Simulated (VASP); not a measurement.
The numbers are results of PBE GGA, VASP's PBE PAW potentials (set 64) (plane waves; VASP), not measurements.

VASP ran on this input.

**INCAR**
```
SYSTEM = TlCl
PREC = Accurate
ENCUT = 400
EDIFF = 1E-6
NELM = 100
ALGO = Normal
LREAL = .FALSE.
LASPH = .TRUE.
ISMEAR = 0
SIGMA = 0.05
GGA = PE
LMAXMIX = 4
LWAVE = .FALSE.
LCHARG = .FALSE.
IBRION = 2
ISIF = 3
NSW = 60
EDIFFG = -0.01
```

File POSCAR:
```
TlCl
1
    3.8928375446     0.0000000000    -0.0000000000
   -0.0000000000     3.8928375446     0.0000000000
   -0.0000000000     0.0000000000     3.8928375446
Tl Cl
1 1
Direct
  0.0000000000   0.0000000000   0.0000000000
  0.5000000000   0.5000000000   0.5000000000
```

File KPOINTS:
```
Automatic
0
G
  6 6 6
0 0 0
```

POTCAR, in this order: Tl_d Cl (PBE.64 set). Program: vasp_std.

What VASP printed:

OSZICAR:
```
       N       E                     dE             d eps       ncg     rms          rms(c)
DAV:   1     0.844316032534E+02    0.84432E+02   -0.89859E+03   584   0.102E+03
DAV:   2    -0.290729471859E+01   -0.87339E+02   -0.84169E+02   686   0.223E+02
DAV:   3    -0.643703462586E+01   -0.35297E+01   -0.35200E+01   614   0.416E+01
DAV:   4    -0.646264392640E+01   -0.25609E-01   -0.25609E-01   668   0.435E+00
DAV:   5    -0.646299303113E+01   -0.34910E-03   -0.34910E-03   674   0.478E-01    0.303E+00
DAV:   6    -0.604749693008E+01    0.41550E+00   -0.82440E-01   620   0.523E+00    0.198E+00
DAV:   7    -0.601682587868E+01    0.30671E-01   -0.16733E-01   596   0.206E+00    0.123E+00
DAV:   8    -0.601579945065E+01    0.10264E-02   -0.24596E-02   596   0.119E+00    0.211E-01
DAV:   9    -0.601532053450E+01    0.47892E-03   -0.26934E-03   682   0.288E-01    0.109E-01
DAV:  10    -0.601555981693E+01   -0.23928E-03   -0.56373E-04   578   0.138E-01    0.349E-02
DAV:  11    -0.601555469104E+01    0.51259E-05   -0.23630E-05   674   0.369E-02    0.108E-02
DAV:  12    -0.601555512946E+01   -0.43842E-06   -0.35660E-06   570   0.145E-02
   1 F= -.60155551E+01 E0= -.60155551E+01  d E =-.601556E+01
```

OUTCAR:
```
------------------------ aborting loop because EDIFF is reached ----------------------------------------
  FORCE on cell =-STRESS in cart. coord.  units (eV):
  Direction    XX          YY          ZZ          XY          YZ          ZX
  --------------------------------------------------------------------------------------
  Total        0.0139901      0.0139901      0.0139901      0.0000000      0.0000000     -0.0000000
  in kB        0.3799553      0.3799553      0.3799553      0.0000000      0.0000000     -0.0000000
  external PRESSURE =       0.3799553 kB  Pullay stress =       0.0000000 kB
  volume of cell :       58.99
      direct lattice vectors                 reciprocal lattice vectors
     3.892837545  0.000000000  0.000000000     0.256882027  0.000000000  0.000000000
     0.000000000  3.892837545  0.000000000     0.000000000  0.256882027  0.000000000
     0.000000000  0.000000000  3.892837545     0.000000000  0.000000000  0.256882027
  FREE ENERGIE OF THE ION-ELECTRON SYSTEM (eV)
  ---------------------------------------------------
  free  energy   TOTEN  =        -6.0155551295 eV

  energy  without entropy=       -6.0155551295  energy(sigma->0) =       -6.01555513

 reached required accuracy - stopping structural energy minimisation
```
(Selected blocks of OUTCAR.)

**OUTCAR**
```
 val. band max:        2.2173643838   @ k =   0.5000   0.0000   0.0000

 cond. band min:       4.4083861803   @ k =   0.5000   0.0000   0.0000


 Fermi energy:         2.4451153207

 k-point     1 :       0.0000    0.0000    0.0000
  band No.  band energies     occupation
      1     -11.2890      2.00000
      2      -7.6318      2.00000
      3      -7.6318      2.00000
      4      -7.4166      2.00000
      5      -7.4166      2.00000
      6      -7.4166      2.00000
      7      -2.2324      2.00000
      8       0.8987      2.00000
      9       0.8987      2.00000
     10       0.8987      2.00000
     11       9.8678      0.00000
     12       9.8678      0.00000
     13       9.8678      0.00000
     14      10.1688      0.00000

 k-point     2 :       0.1667    0.0000    0.0000
  band No.  band energies     occupation
      1     -11.2374      2.00000
      2      -7.6288      2.00000
      3      -7.5929      2.00000
      4      -7.4340      2.00000
      5      -7.4340      2.00000
      6      -7.4151      2.00000
      7      -2.4220      2.00000
      8       0.9909      2.00000
      9       0.9909      2.00000
     10       1.0834      2.00000
     11       7.8103      0.00000
     12       9.5971      0.00000
     13       9.5971      0.00000
     14      10.3423      0.00000

 k-point     3 :       0.3333    0.0000    0.0000
  band No.  band energies     occupation
      1     -11.1294      2.00000
      2      -7.6229      2.00000
      3      -7.5177      2.00000
      4      -7.4681      2.00000
      5      -7.4681      2.00000
      6      -7.4120      2.00000
      7      -2.7854      2.00000
      8       1.1855      2.00000
      9       1.1855      2.00000
     10       1.6580      2.00000
     11       5.5791      0.00000
     12       9.0487      0.00000
     13       9.0487      0.00000
     14      10.8084      0.00000

 k-point     4 :       0.5000    0.0000    0.0000
  band No.  band energies     occupation
...
```

Unless said otherwise, spin-orbit coupling is left out, though it shifts the bands of the heavy elements here.

The structure was generated: TlCl was put into the CsCl type type (Pm-3m), which need not be its known phase. It was relaxed first, which changed the volume by +78 %. The start is the result of an earlier pass.
